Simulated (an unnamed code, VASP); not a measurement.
# LuAlH6 in two plane-wave programs

One calculation is typed for both programs; each brings its own data sets. How far apart do they land? The cell is generated by rule, not measured, and may not be a known phase. The cell is taken from a series of runs on this material, whose earlier steps may have relaxed, scaled, displaced or heated it; both programs get it as it stands.

Method: plane waves, with VASP 6.6.1 beside it; PBE, in the unnamed code.

The structure was built from a prototype and need not be the compound's stable phase.

## 1. Set-up

Symmetry: R-3m, No. 166, trigonal system. The conventional cell has a = 6.108 Å, b = 6.108 Å, c = 5.897 Å, α = 90.00°, β = 90.00°, γ = 120.00°. Nearest to Lu lie 12 H at 2.29 Å. Nearest to Al lie 6 H at 1.61 Å. Nearest to H lie 1 Al at 1.61 Å and 5 H at 2.14 to 2.29 Å and 2 Lu at 2.29 Å. Farther neighbours are not listed.

## 2. VASP: single point, PBE

With cell and atoms fixed, the geometry can't cause a difference; cores, projectors, grids and the points listed under the comparison can.

Lines of VASP's logs that name or quote its potential files are left out.

INCAR reads:

```
SYSTEM = LuAlH6
PREC     = Accurate       ! precision mode
ENCUT    = 520            ! plane-wave cutoff, eV
EDIFF    = 1E-6           ! SCF threshold, eV
ISMEAR   = 0              ! smearing method
SIGMA    = 0.1            ! smearing width, eV
LREAL    = .False.        ! projectors in reciprocal space
LASPH    = .True.         ! aspherical terms in the spheres
NELM     = 80             ! most SCF steps
ALGO     = Normal         ! electronic algorithm
ISIF     = 2              ! what is computed and relaxed
LWAVE    = .False.        ! write WAVECAR
LCHARG   = .False.        ! write CHGCAR
GGA      = PE             ! functional
NBANDS   = 27             ! bands
```

POSCAR reads:

```
LuAlH6
1.0
    3.0539300000      1.7631900000      1.9657700000
   -3.0539300000      1.7631900000      1.9657700000
    0.0000000000     -3.5263700000      1.9657700000
Lu Al H
1 1 6
Direct
    0.5000000000      0.5000000000      0.5000000000
    0.0000000000      0.0000000000      0.0000000000
    0.9399501200      0.2918228700      0.2918228700
    0.2918228700      0.9399501200      0.2918228700
    0.2918228700      0.2918228700      0.9399501200
    0.0600498800      0.7081771300      0.7081771300
    0.7081771300      0.0600498800      0.7081771300
    0.7081771300      0.7081771300      0.0600498800
```

KPOINTS reads:

```
regular mesh
0
Gamma
  6 6 6
  0 0 0
```

PAW data sets: Lu, Al and H (PBE family, release 64).

Launch:

```console
$ mpirun -np 1 vasp_std > vasp.out
```

Numbers of over 12 decimals in the logs are rounded to 6 here.

Log:

```text
[banner, memory and clock lines left out]
POSCAR found type information on POSCAR LuAlH
 POSCAR found :  3 types and       8 ions
 LDA part: xc-table for (Slater+PW92), standard interpolation
 POSCAR, INCAR and KPOINTS ok, starting setup
 FFT: planning ... GRIDC
 FFT: planning ... GRID_SOFT
 FFT: planning ... GRID
 WAVECAR not read
 entering main loop
N       E                     dE             d eps       ncg     rms          rms(c)
DAV:   1     0.157398038172E+03    0.15740E+03   -0.13058E+04  2451   0.348E+03
DAV:   2    -0.145699201429E+02   -0.17197E+03   -0.16166E+03  2038   0.483E+02
DAV:   3    -0.313834004580E+02   -0.16813E+02   -0.16567E+02  2206   0.894E+01
DAV:   4    -0.321728836614E+02   -0.78948E+00   -0.78242E+00  2626   0.160E+01
DAV:   5    -0.321977697717E+02   -0.24886E-01   -0.24862E-01  2428   0.270E+00    0.109E+01
DAV:   6    -0.304072179574E+02    0.17906E+01   -0.12079E+00  2598   0.484E+01    0.576E+00
DAV:   7    -0.299066138104E+02    0.50060E+00   -0.13829E+00  2795   0.182E+01    0.874E-01
DAV:   8    -0.299229668651E+02   -0.16353E-01   -0.26876E-01  2600   0.764E+00    0.393E-01
DAV:   9    -0.299272431574E+02   -0.42763E-02   -0.18388E-02  2170   0.677E-01    0.199E-01
DAV:  10    -0.299285166147E+02   -0.12735E-02   -0.15043E-03  2575   0.209E-01    0.488E-02
DAV:  11    -0.299285266797E+02   -0.10065E-04   -0.83334E-05  2333   0.858E-02    0.142E-02
DAV:  12    -0.299285246700E+02    0.20097E-05   -0.15676E-05  2780   0.711E-02    0.459E-03
DAV:  13    -0.299285243985E+02    0.27148E-06   -0.15504E-06  1697   0.811E-03
   1 F= -.29928524E+02 E0= -.29928524E+02  d E =-.199486E-17
```

From OUTCAR (step 2):

```text
 ion  position               nearest neighbor table
   1  0.500  0.500  0.500-   8 2.29   5 2.29   6 2.29   7 2.29   4 2.29   3 2.29   8 2.29   5 2.29
                             4 2.29   3 2.29   6 2.29   7 2.29   2 2.95   2 2.95
   2  0.000  0.000  0.000-   3 1.61   4 1.61   6 1.61   7 1.61   5 1.61   8 1.61   1 2.95   1 2.95

   3  0.940  0.292  0.292-   2 1.61   1 2.29   1 2.29
   4  0.292  0.940  0.292-   2 1.61   1 2.29   1 2.29
   5  0.292  0.292  0.940-   2 1.61   1 2.29   1 2.29
   6  0.060  0.708  0.708-   2 1.61   1 2.29   1 2.29
   7  0.708  0.060  0.708-   2 1.61   1 2.29   1 2.29
   8  0.708  0.708  0.060-   2 1.61   1 2.29   1 2.29

----------------------------------------------------------------------------------------

  volume of cell :      63.5099

  direct lattice vectors                    reciprocal lattice vectors
     3.053930000  1.763190000  1.965770000     0.163723465  0.094525821  0.169568677
    -3.053930000  1.763190000  1.965770000    -0.163723465  0.094525821  0.169568677
     0.000000000 -3.526370000  1.965770000     0.000000000 -0.189051641  0.169569158

 Following reciprocal coordinates:
            Coordinates               Weight
  0.000000  0.000000  0.000000      1.000000
  0.166667 -0.000000  0.000000      6.000000
  0.333333 -0.000000  0.000000      6.000000
  0.500000 -0.000000  0.000000      3.000000
  0.166667  0.166667  0.000000      6.000000
  0.333333  0.166667  0.000000     12.000000
  0.500000  0.166667  0.000000     12.000000
 -0.333333  0.166667 -0.000000     12.000000
[...]
17       1.2412      2.00000
     18       5.6955      0.00000
     19       5.9951      0.00000
     20       6.6560      0.00000
     21       6.9086      0.00000
     22       8.2095      0.00000
     23       8.8275      0.00000
     24      10.3892      0.00000
     25      10.4346      0.00000
     26      11.9955      0.00000
     27      12.9120      0.00000

 k-point    18 :      -0.1667    0.1667    0.1667
  band No.  band energies     occupation
      1     -53.4771      2.00000
      2     -24.1747      2.00000
      3     -24.1059      2.00000
      4     -24.1045      2.00000
      5      -6.8827      2.00000
      6      -2.2788      2.00000
      7      -2.2395      2.00000
      8      -2.2372      2.00000
      9      -2.1472      2.00000
     10      -2.1199      2.00000
     11      -2.1183      2.00000
     12      -2.1166      2.00000
     13      -1.8245      2.00000
     14      -1.3178      2.00000
     15      -0.9252      2.00000
     16       0.3427      2.00000
     17       0.7917      2.00000
     18       5.5840      0.00000
     19       6.0944      0.00000
     20       6.8852      0.00000
     21       6.9777      0.00000
     22       7.4823      0.00000
     23       8.7710      0.00000
     24      10.1974      0.00000
     25      10.7022      0.00000
     26      12.7302      0.00000
     27      13.3312      0.00000

 k-point    19 :       0.3333    0.3333    0.1667
  band No.  band energies     occupation
      1     -53.4760      2.00000
      2     -24.1907      2.00000
      3     -24.1422      2.00000
      4     -24.1107      2.00000
      5      -5.2280      2.00000
      6      -3.3984      2.00000
      7      -2.7014      2.00000
      8      -2.2180      2.00000
      9      -2.1382      2.00000
     10      -2.1320      2.00000
     11      -2.1284      2.00000
     12      -2.1196      2.00000
     13      -2.1070      2.00000
     14      -2.1021      2.00000
     15      -1.4644      2.00000
     16       0.6803      2.00000
     17       1.2474      2.00000
     18       6.0668      0.00000
     19       6.5504      0.00000
     20       7.1788      0.00000
     21       7.4279      0.00000
     22       7.6581      0.00000
     23       8.5575      0.00000
     24      10.2999      0.00000
     25      10.3620      0.00000
     26      11.6648      0.00000
     27      12.1071      0.00000

 k-point    20 :       0.5000    0.3333    0.1667
  band No.  band energies     occupation
      1     -53.4757      2.00000
      2     -24.1945      2.00000
      3     -24.1502      2.00000
      4     -24.1103      2.00000
      5      -5.2871      2.00000
      6      -3.1762      2.00000
      7      -2.4576      2.00000
      8      -2.2184      2.00000
      9      -2.1380      2.00000
     10      -2.1285      2.00000
     11      -2.1206      2.00000
     12      -2.1108      2.00000
     13      -2.0970      2.00000
     14      -1.9664      2.00000
     15      -1.1819      2.00000
     16      -0.2101      2.00000
     17       0.9367      2.00000
     18       5.4954      0.00000
     19       6.2998      0.00000
     20       7.1254      0.00000
     21       7.5248      0.00000
     22       8.0394      0.00000
     23       9.3491      0.00000
     24       9.6364      0.00000
     25      11.3152      0.00000
     26      11.4997      0.00000
     27      12.9331      0.00000

 [... further k-points ...]

------------------------ aborting loop because EDIFF is reached ----------------------------------------

  FORCE on cell =-STRESS in cart. coord.  units (eV):
  Direction    XX          YY          ZZ          XY          YZ          ZX
  --------------------------------------------------------------------------------------
  augment    98.29300    98.29285    98.07547     0.00000     0.00031    -0.00000
  -------------------------------------------------------------------------------------
  Total        2.4844682      2.4844664      2.4384089      0.0000000      0.0000041     -0.0000000
  in kB       62.6762059     62.6761603     61.5142592      0.0000000      0.0001043     -0.0000000
  external PRESSURE =      62.2888751 kB  Pullay stress =       0.0000000 kB

 VOLUME and BASIS-vectors are now :
 -----------------------------------------------------------------------------
  energy-cutoff  :      520.00
  volume of cell :       63.51
      direct lattice vectors                 reciprocal lattice vectors
     3.053930000  1.763190000  1.965770000     0.163723465  0.094525821  0.169568677
    -3.053930000  1.763190000  1.965770000    -0.163723465  0.094525821  0.169568677
     0.000000000 -3.526370000  1.965770000     0.000000000 -0.189051641  0.169569158

 POSITION                                       TOTAL-FORCE (eV/Angst)
 -----------------------------------------------------------------------------------
      0.00000      0.00001      2.94866         0.000000      0.000000     -0.000000
      0.00000      0.00000      0.00000         0.000000      0.000000     -0.000000
      1.97934      1.14277      2.99504        -0.866028     -0.500000      0.748272
     -1.97934      1.14277      2.99504         0.866028     -0.500000      0.748272
      0.00000     -2.28553      2.99504         0.000000      1.000003      0.748272
     -1.97934     -1.14276      2.90227         0.866028      0.500000     -0.748272
      1.97934     -1.14276      2.90227        -0.866028      0.500000     -0.748272
      0.00000      2.28554      2.90227         0.000000     -1.000003     -0.748272
 -----------------------------------------------------------------------------------
    total drift:                               -0.000000      0.000000      0.000000

  FREE ENERGIE OF THE ION-ELECTRON SYSTEM (eV)
  ---------------------------------------------------
  free  energy   TOTEN  =       -29.9285243985 eV

  energy  without entropy=      -29.9285243985  energy(sigma->0) =      -29.92852440

[... 4 further parts left out ...]
```

The run ends at a pressure of 6.23 GPa, with forces up to 1.2 eV/Å.

## 3. The unnamed code: single point, PBE

The unnamed code runs on its PAW soft_1 files.

The same cell, functional, mesh and smearing now go to the unnamed code, which takes its cutoff from its data sets.

input.yaml reads:

```yaml
crystal:
  lattice:
    - [3.05393, 1.76319, 1.96577]
    - [-3.05393, 1.76319, 1.96577]
    - [0.0, -3.52637, 1.96577]
  atoms:
    - { symbol: Lu, position: [0.5, 0.5, 0.5] }
    - { symbol: Al, position: [0.0, 0.0, 0.0] }
    - { symbol: H, position: [0.93995012, 0.29182287, 0.29182287] }
    - { symbol: H, position: [0.29182287, 0.93995012, 0.29182287] }
    - { symbol: H, position: [0.29182287, 0.29182287, 0.93995012] }
    - { symbol: H, position: [0.06004988, 0.70817713, 0.70817713] }
    - { symbol: H, position: [0.70817713, 0.06004988, 0.70817713] }
    - { symbol: H, position: [0.70817713, 0.70817713, 0.06004988] }
kpoints:
  mp_grid: { grid: [6, 6, 6] }
hamiltonian:
  xc: pbe
  pseudopotentials: { kind: paw, paw: { folder: soft_1 } }
scf:
  occupations: { method: gaussian, width: 0.1 }
output:
  forces: true
  stress: true
  eigenvalues: true
```

Launch:

```console
$ dft run input.yaml --threads 4 --pin off --max-ram 17408MiB --backend cpu --events-out ev --progress --plain --runs-dir out
```

Log:

```text
Engine: dft, aarch64-unknown-linux-gnu
Pseudopotentials: kind: paw
Pseudopotential: Lu, paw, valence charge 25, recommended cutoff 420 eV (normal), soft_1/Lu.paw
Pseudopotential: Al, paw, valence charge 3, recommended cutoff 420 eV (normal), soft_1/Al.paw
Pseudopotential: H, paw, valence charge 1, recommended cutoff 420 eV (normal), soft_1/H.paw
Functional definition: PBE
  parameter kappa = 0.804
  parameter beta = 0.066725
  exchange = pbe_x(kappa = kappa, mu = beta*pi^2/3)
  correlation = pbe_c(beta = beta)
Crystal: 8 atoms, lattice volume = 63.510 Å³
Basis set: ecut = 420 eV, 1243 PW (Γ), exchange–correlation on 54×54×54 points (8 copies of the dense FFT grid, shifted against one another)
Bands: 25, of which v1, the nominal top of the filled ones, is band 17 counted from 1 (16 counted from 0)
Symmetry: 12 space group operations
Space group: R-3m (ITA 166), of the structure as read, at distance tolerance 4.0e-5 Å
k-points: 32 of 216
Non-local potential: Lu, projectors of the file, l = 0: 3, l = 1: 2, l = 2: 2, l = 3: 3
Non-local potential: Al, projectors of the file, l = 0: 2, l = 1: 2, l = 2: 1
Non-local potential: H, projectors of the file, l = 0: 2, l = 1: 1
PAW form: soft (Blöchl's): semilocal exchange-correlation on the pseudo side does not see the compensation charge
PAW one-centre angular grid: Lu, 590 points (default); XC on 64 Gauss nodes
PAW one-centre angular grid: Al, 110 points (default); XC on 64 Gauss nodes
PAW one-centre angular grid: H, 110 points (default); XC on 64 Gauss nodes
Initial density: superposition of atomic densities (chi_scale 0.1, normalization cell, long waves kept (reshape's long-wave potential 0.00 eV rms))
Initial wavefunctions: pseudopotential atomic-orbital guess
Functional: x = pbe(κ = 0.804, μ = 0.219515), c = pbe(β = 0.066725)
SCF iter   1: F=—  HF=-15369.021728 eV  |F-HF|=—  |Δ(HF+E_count)|=         —  Δρ=1.03e-1  dr2=5.67e0  ethr=3.10e-3  ⟨swp⟩=5.8  Hψ=4240  notcnv=0
preconditioner: auto → Resta (q_TF=auto, 2.458 Å⁻¹)  ε∞=5.0  [insulator: Δε(μ)=3.013 eV  Ē_g=13.111 eV  σ=0.100 eV  W_gap=1.00  n_scr=18 (ndim 8)  ℏωp=26.4 eV  f_vac=0.000  D(μ)=0.00/eV (n_scr^D=0)  ε∞_Penn≈5.0]
SCF iter   2: F=—  HF=-15367.666889 eV  |F-HF|=—  |Δ(HF+E_count)|=    1.35e0  Δρ=5.03e-2  dr2=1.40e0  ethr=3.10e-3  ⟨swp⟩=3.7  Hψ=2006  notcnv=0  defer=72
SCF iter   3: F=—  HF=-15367.652903 eV  |F-HF|=—  |Δ(HF+E_count)|=   1.40e-2  Δρ=2.15e-2  dr2=2.07e-1  ethr=3.10e-3  ⟨swp⟩=3.3  Hψ=1989  notcnv=0  defer=70
SCF iter   4: F=—  HF=-15367.187690 eV  |F-HF|=—  |Δ(HF+E_count)|=   4.65e-1  Δρ=6.81e-3  dr2=1.96e-2  ethr=6.10e-4  ⟨swp⟩=4.7  Hψ=2683  notcnv=0  defer=69
SCF iter   5: F=—  HF=-15367.200152 eV  |F-HF|=—  |Δ(HF+E_count)|=   1.25e-2  Δρ=3.00e-3  dr2=5.93e-3  ethr=5.78e-5  ⟨swp⟩=2.0  Hψ=1650  notcnv=0  defer=43
automatic band count: iteration 5 solves 24 bands in place of 25: the levels show a gap, and the empty bands left out lie too high to hold charge; the band table lists the bands solved (type scf.n_extra_bands for more)
SCF iter   6: F=—  HF=-15367.198326 eV  |F-HF|=—  |Δ(HF+E_count)|=   1.83e-3  Δρ=4.31e-4  dr2=1.74e-4  ethr=1.74e-5  ⟨swp⟩=2.3  Hψ=1139  notcnv=0  defer=13
automatic band count: iteration 6 solves 23 bands in place of 24: the levels show a gap, and the empty bands left out lie too high to hold charge; the band table lists the bands solved (type scf.n_extra_bands for more)
SCF iter   7: F=—  HF=-15367.198380 eV  |F-HF|=—  |Δ(HF+E_count)|=   5.41e-5  Δρ=1.49e-4  dr2=1.00e-5  ethr=5.11e-7  ⟨swp⟩=2.1  Hψ=1262  notcnv=0  defer=13
SCF iter   8: F=—  HF=-15367.198436 eV  |F-HF|=—  |Δ(HF+E_count)|=   5.54e-5  Δρ=3.74e-5  dr2=6.51e-7  ethr=2.94e-8  ⟨swp⟩=2.0  Hψ=1222  notcnv=0  defer=13
SCF iter   9: F=-15367.198436 eV  HF=-15367.198436 eV  |F-HF|=2.91e-8  |Δ(HF+E_count)|=   1.99e-7  Δρ=6.43e-6  dr2=3.84e-8  ethr=2.94e-10  ⟨swp⟩=8.9  Hψ=4180  notcnv=0
SCF 1 converged in 9 iterations: F = -15367.198436 eV  dr2 = 3.84e-8
  greatest PAW one-centre occupation: 0.998 electrons in one spin orbital (limit 2), on the Lu atom at site 0 (counted from 0), in its partial waves of l = 0
SCF converged after 9 iterations
Free energy (F): -15367.198436 eV
Harris-Foulkes:  -15367.198436 eV  (|F-HF|=2.91e-8)
Internal energy: -15367.198436 eV  (E = F + TS)
E sigma→0 (E₀):  -15367.198436 eV
Fermi energy:    8.495354 eV
--- Per-component energies (eV) ---
  E_band       = -118.254177
  E_kinetic    = 529.762345
  E_local      = -8038.910830  (includes V_loc(G=0)·N_el)
  E_nonlocal   = 692.707602
  E_hartree    = 3391.240299
  E_xc         = -303.203768
  E_vxc        = -356.552427  (∫ρ·V_xc dr)
  E_paw        = -7892.124669  (= ΣΔE_a)
  E_vpaw       = 272.274182  (= ΣTr[D̂ρ^β])
  E_aug_tail   = -0.006157  (compensation charges beyond the density's cutoff)
  E_ewald      = -3746.663258
  E_smearing   = -0.000000  (= −TS)
  E_closure    = 0.000000  (closes the sum)
  Σ components = -15367.198436   (vs F -15367.198436, Δ=0.00e0)
--- Forces (eV/Å), atoms counted from 1 ---
  atom   1  Lu     0.00000000     0.00000000     0.00000000
  atom   2  Al    -0.00000000     0.00000000    -0.00000000
  atom   3  H     -0.86545759    -0.49967154     0.75066869
  atom   4  H      0.86545759    -0.49967154     0.75066869
  atom   5  H      0.00000000     0.99934499     0.75066742
  atom   6  H      0.86545759     0.49967154    -0.75066869
  atom   7  H     -0.86545759     0.49967154    -0.75066869
  atom   8  H     -0.00000000    -0.99934499    -0.75066742
  max |Σ_I F_I| component: 2.22e-16 eV/Å
--- Stress (GPa, compression-positive) ---
        6.259336      -0.000000       0.000000
       -0.000000       6.259336      -0.000000
       -0.000000      -0.000000       6.057038
  P = ⅓ Tr σ = 6.1919 GPa (61.919 kbar)
--- Band table (eV; the first three rows and the last of 32) ---
  k-point 0: bands = [... 13 lower, 4.8515, 4.8515, 5.5807, 5.5807, 9.6426, 11.2055, 11.2055, 12.8532, ... 2 higher]
  k-point 1: bands = [... 13 lower, 4.5852, 4.8885, 6.0505, 6.0613, 10.2145, 11.0509, 11.7043, 13.2238, ... 2 higher]
  k-point 2: bands = [... 13 lower, 4.3073, 4.4981, 6.8080, 6.8752, 10.7665, 10.9602, 12.7539, 13.0947, ... 2 higher]
  k-point 31: bands = [... 13 lower, 3.5152, 3.5152, 4.4560, 4.4560, 11.1485, 11.6957, 12.7195, 12.7195, ... 2 higher]
```

The job ended after 2.1 s (4 threads of Arm Neoverse V1, shared host; peak memory 0.44 GiB).

The run ends at a pressure of 6.19 GPa, with forces up to 1.2 eV/Å.

## 4. Side by side

Known differences besides the potentials themselves: the cutoff is 420 eV in the unnamed code and 520 eV in VASP. Total energies have different zeros and are not compared.

Both answers:

```tsv
quantity	unnamed code	VASP	difference
pressure (GPa)	6.19	6.23	-0.04
gap on the k mesh (eV)	2.300	2.297	+0.003
```

Forces (eV/Å; atoms numbered as in POSCAR):

```tsv
atom	unnamed code x, y, z	VASP x, y, z
Lu1	0.000, 0.000, 0.000	0.000, 0.000, 0.000
Al2	0.000, 0.000, 0.000	0.000, 0.000, 0.000
H3	-0.865, -0.500, 0.751	-0.866, -0.500, 0.748
H4	0.865, -0.500, 0.751	0.866, -0.500, 0.748
H5	0.000, 0.999, 0.751	0.000, 1.000, 0.748
H6	0.865, 0.500, -0.751	0.866, 0.500, -0.748
H7	-0.865, 0.500, -0.751	-0.866, 0.500, -0.748
H8	0.000, -0.999, -0.751	0.000, -1.000, -0.748
```

The forces differ by 1.2 meV/Å r.m.s., which is 0.2 % of the r.m.s. force of 0.624 eV/Å (both taken over all components). A gap on the mesh is an upper bound, since the band edges may lie between its points.

## 5. Results

* r.m.s. force difference (single point, PBE): 0.20 % of the r.m.s. force

The r.m.s. force difference is 0.20 % of the r.m.s. force (single point, PBE), within the 3 % picked in this series as the mark of a large difference. How closely two codes agree says nothing of how well the functional describes the real material.

[Lines on the potential files, build, host, timing and source positions are cut from VASP's logs without a mark.]

[Logs are printed without paths, hosts, clocks, repeated set-up lines and the standing remarks that a program may print on its own settings, such as how far it seeks lower states.]

[Hosts, paths, dates, database ids (printed as entryN), source tags and the programs' standing remarks are cut or masked in the printed files.]

[VASP runs that did not converge can be left out without a line of their own.]
